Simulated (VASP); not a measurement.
An input for the unnamed code (written as the equivalent of a VASP run, and not itself run):

Unnamed-code input:
```yaml
crystal:
  lattice:
    - [1.8417400, -7.4355700, 0.0000000]
    - [1.8417400, 7.4355700, 0.0000000]
    - [0.0000000, 0.0000000, 3.6732500]
  atoms:
    - { symbol: Zr, position: [0.8802470, 0.0961700, 0.7408400] }
    - { symbol: Zr, position: [0.1095070, 0.8925050, 0.2742770] }
    - { symbol: Si, position: [0.4340230, 0.5347880, 0.2546650] }
    - { symbol: Si, position: [0.5626370, 0.4577100, 0.7407530] }
    - { symbol: Si, position: [0.2625540, 0.7611870, 0.7354740] }
    - { symbol: Si, position: [0.7510330, 0.2576400, 0.2539910] }
kpoints:
  mp_grid: { grid: [5, 5, 5], shift: [0.5, 0.5, 0.5] }
hamiltonian:
  xc: pbe
  pseudopotentials: { kind: paw }
scf:
  occupations: { method: gaussian, width: 0.05 }
  max_iter: 100
output: { forces: true, stress: true, eigenvalues: true }
```

Problem. Write the VASP files for the same calculation (PBE).

Solution. Several could match; the one computed here: 
### POSCAR
```
ZrSi2
1
    1.8417400000    -7.4355700000     0.0000000000
    1.8417400000     7.4355700000     0.0000000000
    0.0000000000     0.0000000000     3.6732500000
Zr Si
2 4
Direct
  0.8802470000   0.0961700000   0.7408400000
  0.1095070000   0.8925050000   0.2742770000
  0.4340230000   0.5347880000   0.2546650000
  0.5626370000   0.4577100000   0.7407530000
  0.2625540000   0.7611870000   0.7354740000
  0.7510330000   0.2576400000   0.2539910000
```

**INCAR**
```
ALGO  =  Normal
EDIFF  =  1E-6
ENCUT  =  300
GGA  =  PE
ISIF  =  2
ISMEAR  =  0
LASPH  =  .TRUE.
LCHARG  =  .FALSE.
LMAXMIX  =  4
LREAL  =  .FALSE.
LWAVE  =  .FALSE.
NELM  =  100
PREC  =  Accurate
SIGMA  =  0.05
SYSTEM  =  ZrSi2
```

### KPOINTS
```
Automatic mesh
0
gamma
 5 5 5
0.5 0.5 0.5
```

POTCAR, in this order: Zr_sv Si (PBE.64 set). Program: vasp_std.

What does not carry over: each code has its own PAW files, so the cut-off isn't converted (ENCUT is set for VASP's; basis.ecutwfc is left out, and the unnamed code then takes the one that its files recommend); the unnamed code stops its SCF on the density residual and VASP on the energy change (EDIFF).

The structure comes from a computed database's ZrSi2 entry, a phase known from measurement. The cell was not relaxed at this level, atoms are displaced from their ideal sites.
